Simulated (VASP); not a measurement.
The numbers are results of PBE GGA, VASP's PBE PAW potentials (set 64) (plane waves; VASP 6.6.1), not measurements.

A VASP calculation is set up with these files.

**POSCAR**
```
NaZn31Se32
1
   11.4825331920     0.0000000000     0.0000000000
    0.0000000000    11.4825331920     0.0000000000
   -0.0000000000    -0.0000000000    11.4825331920
Zn Se Na
31 32 1
Direct
  0.5000000000   0.0000000000   0.0000000000
  0.7500000000   0.2500000000   0.0000000000
  0.7500000000   0.0000000000   0.2500000000
  0.0000000000   0.0000000000   0.0000000000
  0.2500000000   0.2500000000   0.0000000000
  0.5000000000   0.5000000000   0.0000000000
  0.7500000000   0.7500000000   0.0000000000
  0.2500000000   0.0000000000   0.2500000000
  0.5000000000   0.2500000000   0.2500000000
  0.7500000000   0.5000000000   0.2500000000
  0.5000000000   0.0000000000   0.5000000000
  0.7500000000   0.2500000000   0.5000000000
  0.7500000000   0.0000000000   0.7500000000
  0.0000000000   0.5000000000   0.0000000000
  0.2500000000   0.7500000000   0.0000000000
  0.0000000000   0.2500000000   0.2500000000
  0.2500000000   0.5000000000   0.2500000000
  0.5000000000   0.7500000000   0.2500000000
  0.0000000000   0.0000000000   0.5000000000
  0.2500000000   0.2500000000   0.5000000000
  0.7500000000   0.7500000000   0.5000000000
  0.2500000000   0.0000000000   0.7500000000
  0.5000000000   0.2500000000   0.7500000000
  0.7500000000   0.5000000000   0.7500000000
  0.0000000000   0.7500000000   0.2500000000
  0.0000000000   0.5000000000   0.5000000000
  0.2500000000   0.7500000000   0.5000000000
  0.0000000000   0.2500000000   0.7500000000
  0.2500000000   0.5000000000   0.7500000000
  0.5000000000   0.7500000000   0.7500000000
  0.0000000000   0.7500000000   0.7500000000
  0.6250000000   0.1250000000   0.1250000000
  0.8750000000   0.3750000000   0.1250000000
  0.8750000000   0.1250000000   0.3750000000
  0.1250000000   0.1250000000   0.1250000000
  0.3750000000   0.3750000000   0.1250000000
  0.6250000000   0.6250000000   0.1250000000
  0.8750000000   0.8750000000   0.1250000000
  0.3750000000   0.1250000000   0.3750000000
  0.6254110000   0.3791210000   0.3785040000
  0.8750000000   0.6250000000   0.3750000000
  0.6250000000   0.1250000000   0.6250000000
  0.8750000000   0.3750000000   0.6250000000
  0.8750000000   0.1250000000   0.8750000000
  0.1250000000   0.6250000000   0.1250000000
  0.3750000000   0.8750000000   0.1250000000
  0.1250000000   0.3750000000   0.3750000000
  0.3759330000   0.6266830000   0.3753560000
  0.6250000000   0.8750000000   0.3750000000
  0.1250000000   0.1250000000   0.6250000000
  0.3760700000   0.3791300000   0.6264600000
  0.6229020000   0.6213890000   0.6265330000
  0.8750000000   0.8750000000   0.6250000000
  0.3750000000   0.1250000000   0.8750000000
  0.6250000000   0.3750000000   0.8750000000
  0.8750000000   0.6250000000   0.8750000000
  0.1250000000   0.8750000000   0.3750000000
  0.1250000000   0.6250000000   0.6250000000
  0.3750000000   0.8750000000   0.6250000000
  0.1250000000   0.3750000000   0.8750000000
  0.3750000000   0.6250000000   0.8750000000
  0.6250000000   0.8750000000   0.8750000000
  0.1250000000   0.8750000000   0.8750000000
  0.4995310000   0.4975700000   0.5034010000
```

### KPOINTS
```
Automatic
0
gamma
1 1 1
0 0 0
```

INCAR:
```
LORBIT = 10
LREAL = Auto   ! projection in real space or not
ISPIN = 2   ! spin-polarised
ISIF = 2
MAGMOM = 64*0.0156
GGA = PE   ! PBE
ISYM = 0
NELM = 100   ! most electronic steps
LWAVE = .FALSE.
LASPH = .TRUE.
EDIFF = 1E-5   ! SCF stop (eV)
NELECT = 573.0
ISMEAR = 0
PREC = Normal
EDIFFG = -0.03   ! ionic stop
NUPDOWN = 1
IBRION = 2
ENCUT = 400   ! plane-wave cut-off (eV)
LCHARG = .FALSE.
NELMIN = 4
ALGO = Fast   ! Davidson, then RMM-DIIS
NSW = 60
SIGMA = 0.05   ! width (eV)
SYSTEM = NaZn31Se32
LMAXMIX = 4   ! l cut-off of mixed one-centre charges
```

POTCAR, in this order: Zn Se Na_pv (PBE.64 set). Program: vasp_gam.

Output of the run:

File OSZICAR:
```
       N       E                     dE             d eps       ncg     rms          rms(c)
DAV:   1     0.705225067471E+04    0.70523E+04   -0.21984E+05  1372   0.182E+03
DAV:   2     0.135477003739E+04   -0.56975E+04   -0.55390E+04  1372   0.506E+02
DAV:   3    -0.306110899759E+02   -0.13854E+04   -0.12857E+04  1514   0.201E+02
DAV:   4    -0.191599176436E+03   -0.16099E+03   -0.15809E+03  1553   0.688E+01
DAV:   5    -0.196719656747E+03   -0.51205E+01   -0.50838E+01  1520   0.118E+01    0.271E+01
RMM:   6    -0.186396836518E+03    0.10323E+02   -0.28653E+01  1373   0.113E+01    0.208E+01
RMM:   7    -0.185552961852E+03    0.84387E+00   -0.12300E+01  1395   0.603E+00    0.668E+00
RMM:   8    -0.185775354365E+03   -0.22239E+00   -0.24498E+00  1562   0.232E+00    0.326E+00
RMM:   9    -0.185659419938E+03    0.11593E+00   -0.40296E-01  1379   0.146E+00    0.129E+00
RMM:  10    -0.185664972067E+03   -0.55521E-02   -0.14417E-01  1407   0.578E-01    0.553E-01
RMM:  11    -0.185662744083E+03    0.22280E-02   -0.26101E-02  1503   0.355E-01    0.231E-01
RMM:  12    -0.185664145766E+03   -0.14017E-02   -0.60106E-03  1472   0.133E-01    0.192E-01
RMM:  13    -0.185663919250E+03    0.22652E-03   -0.33835E-03  1473   0.837E-02    0.398E-02
RMM:  14    -0.185663949264E+03   -0.30014E-04   -0.41805E-04  1614   0.341E-02    0.537E-02
RMM:  15    -0.185663923730E+03    0.25534E-04   -0.15688E-04  1223   0.191E-02    0.112E-02
RMM:  16    -0.185663926941E+03   -0.32111E-05   -0.26613E-05  1023   0.942E-03
   1 F= -.18566393E+03 E0= -.18566393E+03  d E =-.185664E+03  mag=     1.0000
       N       E                     dE             d eps       ncg     rms          rms(c)
DAV:   1    -0.186042855263E+03   -0.37893E+00   -0.52623E+01  1488   0.102E+01    0.268E+00
RMM:   2    -0.186190829389E+03   -0.14797E+00   -0.17030E+00  1378   0.165E+00    0.578E-01
RMM:   3    -0.186211666867E+03   -0.20837E-01   -0.27772E-01  1489   0.678E-01    0.745E-01
RMM:   4    -0.186209919629E+03    0.17472E-02   -0.35306E-02  1558   0.289E-01    0.522E-01
RMM:   5    -0.186208413535E+03    0.15061E-02   -0.20286E-02  1389   0.159E-01    0.139E-01
RMM:   6    -0.186208369861E+03    0.43675E-04   -0.20878E-03  1573   0.749E-02    0.113E-01
RMM:   7    -0.186208131332E+03    0.23853E-03   -0.70271E-04  1352   0.346E-02    0.412E-02
RMM:   8    -0.186208154630E+03   -0.23299E-04   -0.54051E-04  1288   0.243E-02    0.221E-02
RMM:   9    -0.186208140364E+03    0.14266E-04   -0.10591E-04  1076   0.138E-02    0.154E-02
RMM:  10    -0.186208142495E+03   -0.21312E-05   -0.16212E-05   897   0.589E-03
   2 F= -.18620814E+03 E0= -.18620814E+03  d E =-.544216E+00  mag=     1.0000
       N       E                     dE             d eps       ncg     rms          rms(c)
DAV:   1    -0.186226576857E+03   -0.18436E-01   -0.45111E+01  1480   0.952E+00    0.247E+00
RMM:   2    -0.186345850311E+03   -0.11927E+00   -0.13819E+00  1382   0.159E+00    0.556E-01
RMM:   3    -0.186364906581E+03   -0.19056E-01   -0.23834E-01  1483   0.646E-01    0.695E-01
RMM:   4    -0.186363543590E+03    0.13630E-02   -0.25167E-02  1504   0.260E-01    0.506E-01
RMM:   5    -0.186362339931E+03    0.12037E-02   -0.18404E-02  1399   0.160E-01    0.166E-01
RMM:   6    -0.186362210668E+03    0.12926E-03   -0.15893E-03  1536   0.768E-02    0.126E-01
RMM:   7    -0.186361975423E+03    0.23525E-03   -0.12111E-03  1386   0.401E-02    0.307E-02
RMM:   8    -0.186362002804E+03   -0.27382E-04   -0.21819E-04  1390   0.206E-02    0.248E-02
RMM:   9    -0.186361993818E+03    0.89861E-05   -0.75201E-05  1013   0.111E-02
   3 F= -.18636199E+03 E0= -.18636199E+03  d E =-.698067E+00  mag=     1.0000
       N       E                     dE             d eps       ncg     rms          rms(c)
DAV:   1    -0.186405257477E+03   -0.43255E-01   -0.13908E+01  1472   0.638E+00    0.764E-01
RMM:   2    -0.186420204719E+03   -0.14947E-01   -0.18343E-01  1379   0.731E-01    0.235E-01
RMM:   3    -0.186422443558E+03   -0.22388E-02   -0.29175E-02  1462   0.284E-01    0.235E-01
RMM:   4    -0.186422412897E+03    0.30661E-04   -0.36450E-03  1489   0.128E-01    0.160E-01
RMM:   5    -0.186422315161E+03    0.97736E-04   -0.14275E-03  1377   0.673E-02    0.436E-02
RMM:   6    -0.186422337127E+03   -0.21965E-04   -0.29974E-04  1581   0.283E-02    0.379E-02
RMM:   7    -0.186422308022E+03    0.29105E-04   -0.12401E-04  1130   0.157E-02    0.157E-02
RMM:   8    -0.186422313317E+03   -0.52952E-05   -0.52125E-05  1047   0.858E-03
   4 F= -.18642231E+03 E0= -.18642231E+03  d E =-.603195E-01  mag=     1.0000
       N       E                     dE             d eps       ncg     rms          rms(c)
DAV:   1    -0.186427982525E+03   -0.56745E-02   -0.13650E+01  1448   0.623E+00    0.750E-01
RMM:   2    -0.186442359330E+03   -0.14377E-01   -0.17633E-01  1383   0.715E-01    0.230E-01
RMM:   3    -0.186444575505E+03   -0.22162E-02   -0.28590E-02  1466   0.277E-01    0.234E-01
RMM:   4    -0.186444544315E+03    0.31190E-04   -0.34532E-03  1482   0.125E-01    0.158E-01
RMM:   5    -0.186444453867E+03    0.90448E-04   -0.14259E-03  1374   0.662E-02    0.436E-02
RMM:   6    -0.186444475167E+03   -0.21300E-04   -0.29096E-04  1567   0.276E-02    0.385E-02
RMM:   7    -0.186444445738E+03    0.29429E-04   -0.12251E-04  1125   0.155E-02    0.153E-02
RMM:   8    -0.186444451383E+03   -0.56457E-05   -0.53448E-05  1025   0.852E-03
   5 F= -.18644445E+03 E0= -.18644445E+03  d E =-.824576E-01  mag=     1.0000
       N       E                     dE             d eps       ncg     rms          rms(c)
DAV:   1    -0.186444489027E+03   -0.43290E-04   -0.10101E-01  1504   0.532E-01    0.644E-02
RMM:   2    -0.186444589853E+03   -0.10083E-03   -0.12298E-03  1394   0.578E-02    0.206E-02
RMM:   3    -0.186444607702E+03   -0.17849E-04   -0.21170E-04  1382   0.231E-02    0.197E-02
RMM:   4    -0.186444607456E+03    0.24626E-06   -0.23912E-05   876   0.981E-03
   6 F= -.18644461E+03 E0= -.18644461E+03  d E =-.826136E-01  mag=     1.0000
       N       E                     dE             d eps       ncg     rms          rms(c)
DAV:   1    -0.186452542304E+03   -0.79346E-02   -0.44166E+00  1416   0.357E+00    0.470E-01
RMM:   2    -0.186458175633E+03   -0.56333E-02   -0.64244E-02  1383   0.426E-01    0.133E-01
RMM:   3    -0.186459011071E+03   -0.83544E-03   -0.94001E-03  1456   0.168E-01    0.133E-01
RMM:   4    -0.186459003398E+03    0.76723E-05   -0.10781E-03  1457   0.710E-02    0.940E-02
RMM:   5    -0.186458976453E+03    0.26946E-04   -0.47105E-04  1379   0.384E-02    0.230E-02
RMM:   6    -0.186458984029E+03   -0.75763E-05   -0.82517E-05  1235   0.159E-02
   7 F= -.18645898E+03 E0= -.18645898E+03  d E =-.143766E-01  mag=     1.0000
       N       E                     dE             d eps       ncg     rms          rms(c)
DAV:   1    -0.186457379100E+03    0.15974E-02   -0.41296E+00  1424   0.345E+00    0.458E-01
RMM:   2    -0.186462773411E+03   -0.53943E-02   -0.61518E-02  1383   0.418E-01    0.132E-01
RMM:   3    -0.186463571548E+03   -0.79814E-03   -0.89435E-03  1443   0.165E-01    0.132E-01
RMM:   4    -0.186463571327E+03    0.22139E-06   -0.10667E-03  1451   0.706E-02    0.939E-02
RMM:   5    -0.186463545144E+03    0.26183E-04   -0.45724E-04  1377   0.378E-02    0.230E-02
RMM:   6    -0.186463552576E+03   -0.74322E-05   -0.79589E-05  1226   0.155E-02
   8 F= -.18646355E+03 E0= -.18646355E+03  d E =-.189451E-01  mag=     1.0000
       N       E                     dE             d eps       ncg     rms          rms(c)
DAV:   1    -0.186464183442E+03   -0.63830E-03   -0.69742E-01  1480   0.145E+00    0.187E-01
RMM:   2    -0.186465042040E+03   -0.85860E-03   -0.96881E-03  1380   0.180E-01    0.582E-02
RMM:   3    -0.186465145973E+03   -0.10393E-03   -0.13313E-03  1431   0.701E-02    0.471E-02
RMM:   4    -0.186465152223E+03   -0.62498E-05   -0.21675E-04  1502   0.325E-02    0.366E-02
RMM:   5    -0.186465147452E+03    0.47711E-05   -0.53829E-05  1085   0.153E-02
   9 F= -.18646515E+03 E0= -.18646515E+03  d E =-.159488E-02  mag=     1.0000
```

File OUTCAR:
```
------------------------ aborting loop because EDIFF is reached ----------------------------------------
  FORCE on cell =-STRESS in cart. coord.  units (eV):
  Direction    XX          YY          ZZ          XY          YZ          ZX
  --------------------------------------------------------------------------------------
  Total       24.4882923     24.4620596     24.4959466      0.0194105     -0.0380667     -0.0341108
  in kB       25.9152829     25.8875215     25.9233833      0.0205416     -0.0402849     -0.0360985
  external PRESSURE =      25.9087293 kB  Pullay stress =       0.0000000 kB
  volume of cell :     1513.96
      direct lattice vectors                 reciprocal lattice vectors
    11.482533192  0.000000000  0.000000000     0.087088797  0.000000000  0.000000000
     0.000000000 11.482533192  0.000000000     0.000000000  0.087088797  0.000000000
     0.000000000  0.000000000 11.482533192     0.000000000  0.000000000  0.087088797
  FREE ENERGIE OF THE ION-ELECTRON SYSTEM (eV)
  ---------------------------------------------------
  free  energy   TOTEN  =      -186.4651474516 eV

  energy  without entropy=     -186.4651474516  energy(sigma->0) =     -186.46514745

 total charge

# of ion       s       p       d       tot
------------------------------------------
    1        0.533   0.442   9.785  10.759
    2        0.529   0.423   9.784  10.736
    3        0.529   0.423   9.784  10.735
    4        0.530   0.422   9.783  10.736
    5        0.529   0.423   9.784  10.735
    6        0.531   0.420   9.783  10.734
    7        0.529   0.423   9.784  10.735
    8        0.529   0.423   9.783  10.735
    9        0.531   0.432   9.785  10.747
   10        0.531   0.432   9.785  10.748
   11        0.531   0.420   9.783  10.734
   12        0.531   0.432   9.785  10.748
   13        0.529   0.423   9.784  10.736
   14        0.533   0.442   9.785  10.760
   15        0.529   0.423   9.784  10.735
   16        0.529   0.423   9.784  10.735
   17        0.531   0.432   9.785  10.748
   18        0.531   0.432   9.785  10.748
   19        0.533   0.441   9.785  10.759
   20        0.531   0.432   9.785  10.748
   21        0.530   0.431   9.785  10.747
   22        0.529   0.423   9.784  10.735
   23        0.531   0.432   9.785  10.748
   24        0.531   0.432   9.785  10.748
   25        0.529   0.423   9.784  10.735
   26        0.531   0.420   9.783  10.734
   27        0.531   0.432   9.785  10.748
   28        0.529   0.423   9.784  10.735
   29        0.531   0.432   9.785  10.748
   30        0.531   0.432   9.785  10.748
   31        0.529   0.423   9.784  10.736
   32        1.439   2.431   0.027   3.898
   33        1.439   2.431   0.027   3.898
   34        1.439   2.431   0.027   3.897
   35        1.440   2.425   0.026   3.892
   36        1.440   2.424   0.026   3.890
   37        1.440   2.424   0.026   3.890
   38        1.440   2.425   0.026   3.892
   39        1.440   2.424   0.026   3.890
   40        1.435   2.469   0.023   3.927
   41        1.440   2.424   0.026   3.890
   42        1.440   2.424   0.026   3.890
   43        1.440   2.424   0.026   3.890
   44        1.440   2.425   0.026   3.892
   45        1.439   2.431   0.027   3.898
   46        1.439   2.431   0.027   3.898
   47        1.440   2.424   0.026   3.890
   48        1.435   2.470   0.023   3.928
   49        1.440   2.424   0.026   3.890
   50        1.439   2.431   0.027   3.898
   51        1.435   2.471   0.023   3.928
   52        1.435   2.470   0.023   3.928
   53        1.439   2.431   0.027   3.898
   54        1.439   2.431   0.027   3.898
   55        1.440   2.424   0.026   3.890
   56        1.439   2.431   0.027   3.898
   57        1.439   2.431   0.027   3.898
   58        1.440   2.424   0.026   3.890
   59        1.440   2.424   0.026   3.890
   60        1.439   2.431   0.027   3.898
   61        1.440   2.424   0.026   3.890
   62        1.439   2.431   0.027   3.898
   63        1.440   2.425   0.026   3.892
   64        0.083   6.008   0.000   6.091
--------------------------------------------------
tot         62.569  97.119 304.147 463.835

 magnetization (x)

# of ion       s       p       d       tot
------------------------------------------
    1        0.006   0.000  -0.000   0.006
    2        0.012   0.001  -0.000   0.012
    3        0.012   0.001  -0.000   0.012
    4        0.014   0.001  -0.001   0.014
    5        0.012   0.001  -0.000   0.012
    6        0.015   0.001  -0.001   0.015
    7        0.011   0.001  -0.000   0.012
    8        0.012   0.001  -0.000   0.012
    9        0.011   0.001  -0.000   0.011
   10        0.011   0.001  -0.000   0.011
   11        0.015   0.001  -0.001   0.015
   12        0.011   0.001  -0.000   0.011
   13        0.011   0.001  -0.000   0.012
   14        0.006   0.000  -0.000   0.006
   15        0.012   0.001  -0.000   0.012
   16        0.012   0.001  -0.000   0.012
   17        0.011   0.001  -0.000   0.011
...
```
(Selected blocks of OUTCAR.)

CONTCAR:
```
NaZn31Se32
   1.00000000000000
    11.4825331920000000    0.0000000000000000    0.0000000000000000
     0.0000000000000000   11.4825331920000000    0.0000000000000000
     0.0000000000000000    0.0000000000000000   11.4825331920000000
  Zn              Se              Na
    31    32     1
Direct
     0.5000451683886323    0.0001449241130430    0.0001868103748503
     0.7498348866818961    0.2501129515594140    0.0004127333323807
     0.7497837131372569    0.0002116803353583    0.2503213811200061
     0.0000069388905431    0.0000241991634599    0.0000410858227598
     0.2503508550030467    0.2503004861446977    0.9999849949856645
     0.4999591211257554    0.4999569391145698    0.0001932385803512
     0.7498013183027511    0.7498529035304815    0.9998049362806514
     0.2503305383212540    0.0000074758080990    0.2503645942163818
     0.5018237949202874    0.2493911820297146    0.2493737842534956
     0.7511170568766330    0.4987515067840334    0.2490637860296851
     0.4999853787133083    0.0000721527387959    0.4999950250563354
     0.7510371005311810    0.2491194301964039    0.4985984888844736
     0.7497947392979619    0.9998346240050656    0.7497947266233955
     0.9999955145270287    0.5000602303068583    0.0002658794419917
     0.2501247705615765    0.7499414491596295    0.0004360511733365
     0.9999053457668059    0.2503152931297790    0.2503308661694614
     0.2491492335914497    0.5016275310772759    0.2491070796431079
     0.4986684340129414    0.7511281501226307    0.2490166209469127
     0.9999284882852906    0.9999879507959358    0.5001171635990771
     0.2490456449824085    0.2491362120552711    0.5016673385127142
     0.7507545105519063    0.7507390547905387    0.5018170704416921
     0.2502239414050973    0.0002662434622149    0.7498310184242585
     0.4986413735718037    0.2489544023982102    0.7512539312816788
     0.7511807528834321    0.5013291384042794    0.7512847843614905
     0.0002298318846748    0.7498617385348703    0.2503074000162854
     0.0000424485567409    0.4999970607782112    0.4999669552113996
     0.2490343570978590    0.7510972117447249    0.4985589735145948
     0.0003168303514785    0.2501617785788129    0.7498494842824360
     0.2485408130461776    0.4990225247549897    0.7515673430580306
     0.5014935127398601    0.7510398226387933    0.7511194669590302
     0.9997147104970312    0.7499365009795531    0.7498097900516318
     0.6251046284432936    0.1236715450306143    0.1238368045835661
     0.8764099436600035    0.3748974564860641    0.1237238415830400
     0.8764288955605231    0.1236356977647356    0.3749443540063556
     0.1250435138600695    0.1250612749353681    0.1250836553156568
     0.3749225810935707    0.3748825333633389    0.1253034705033713
     0.6251720159081935    0.6252089500729746    0.1251030188291747
     0.8749789759650919    0.8750209472876253    0.1250724186436308
     0.3749562325278047    0.1253226006952873    0.3749596821503288
     0.6353549130277953    0.3652969768218848    0.3651492498826394
     0.8749334752091179    0.6252654617708355    0.3749662973722833
     0.6251440565645180    0.1251580310790140    0.6251673161869447
     0.8750399407117138    0.3748387973139017    0.6252345578350037
     0.8749783996291860    0.1250259946443338    0.8750194239302380
     0.1235925632902232    0.6251499099980332    0.1237203624178270
     0.3749114089663659    0.8765496489118015    0.1236960257522440
     0.1252325062897016    0.3749338058148862    0.3748962904207064
     0.3648507448348599    0.6355309503803236    0.3647504014446761
     0.6252037957140933    0.8748927141915362    0.3749859586146184
     0.1235782575804765    0.1235426309785454    0.6251364914739665
     0.3640407047951124    0.3645157652480498    0.6363170667940866
     0.6351826199693328    0.6349959402505334    0.6356774360645178
     0.8763032882413053    0.8764187255725037    0.6251442808791733
     0.3748953842089430    0.1235554207192381    0.8765536959171083
     0.6252112056676662    0.3748016912264100    0.8751287487321061
     0.8765438493185220    0.6251680084673508    0.8765631447017844
     0.1236014031283285    0.8765491615027767    0.3749421457958054
     0.1250185910402221    0.6252928475795394    0.6251423338664817
     0.3748786055076858    0.8749591448275815    0.6252000697066799
     0.1233912528146894    0.3748630900248822    0.8767630637376379
     0.3748324934135464    0.6252956154445296    0.8751618821793197
     0.6251231000799365    0.8765519792787921    0.8764982119757282
     0.1250171281694292    0.8750277876984406    0.8750106305390483
     0.4991094003046121    0.4996291453825564    0.5009588655146865
```

The cell is charged, with a uniform compensating background. The total energy isn't corrected for this, and the pressure depends on the arbitrary zero of the potential, so it doesn't show how far the crystal would expand. The supercell is sampled at Γ alone, which is coarse: total energies, pressure and levels can be off, energies of defects by several tenths of an eV.

The cell is a supercell with a defect, built from ZnSe (zinc blende): Na_Zn, charge -2. Na on a Zn site is a single acceptor, filled at charge -1. The second extra electron sits in the conduction band, spread over the whole cell, as the small moments on all the Zn sites show, so this is not a localised charge state of the defect.
